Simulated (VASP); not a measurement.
Input of a VASP 6.6.1 run:

File INCAR:

```
SYSTEM = Nb2NF2
PREC = Accurate
ENCUT = 520
EDIFF = 1E-7
ISMEAR = 0
SIGMA = 0.1
LREAL = .FALSE.
LASPH = .TRUE.
NELM = 100
ALGO = Fast
ISIF = 2
LWAVE = .FALSE.
LCHARG = .FALSE.
LDIPOL = .TRUE.
IDIPOL = 3
DIPOL = 0.5 0.5 0.500
GGA = PE
IVDW = 12
NBANDS = 30
```

The input KPOINTS:

```
regular mesh
0
G
  15 15 1
  0 0 0
```

The input POSCAR:

```
Nb2NF2
1.0
    2.9467401798      0.0000000000      0.0000000000
   -1.4733700899      2.5519518541      0.0000000000
    0.0000000000      0.0000000000     34.0000000000
Nb N F
2 1 2
Direct
    0.3333333333      0.6666666667      0.5395941682
    0.6666666667      0.3333333333      0.4604058318
    0.0000000000      0.0000000000      0.5000000000
    0.0000000000      0.0000000000      0.5828547100
    0.0000000000      0.0000000000      0.4171452900
```

Potentials or basis: VASP PAW PBE potentials, release 64 (Nb_sv, N, F).

Command:

```bash
$ cat potpaw_PBE.64/Nb_sv/POTCAR potpaw_PBE.64/N/POTCAR potpaw_PBE.64/F/POTCAR > POTCAR
$ mpirun -np 1 vasp_std > vasp.out
```

Q: Predict the dispersion energy per atom.

A: -0.261 eV.

Q: What does it give for the band gap on the k mesh?

A: None (metal or under the smearing width).

Forces on the atoms (eV/Å):
```
Nb   0.000  0.000 -0.008
Nb   0.000  0.000  0.008
N    0.000  0.000  0.000
F    0.000  0.000 -0.040
F    0.000  0.000  0.040
```

Caveat: an odd number of electrons without spin polarisation forces a metal; a magnetic or distorted state may lie lower.

The PBE+D3(BJ) single point behind this (5 atoms in its input) needed 6.9 min on one MPI rank of Intel Xeon 6975P-C (Granite Rapids). The host was shared with other jobs, which can slow a run.
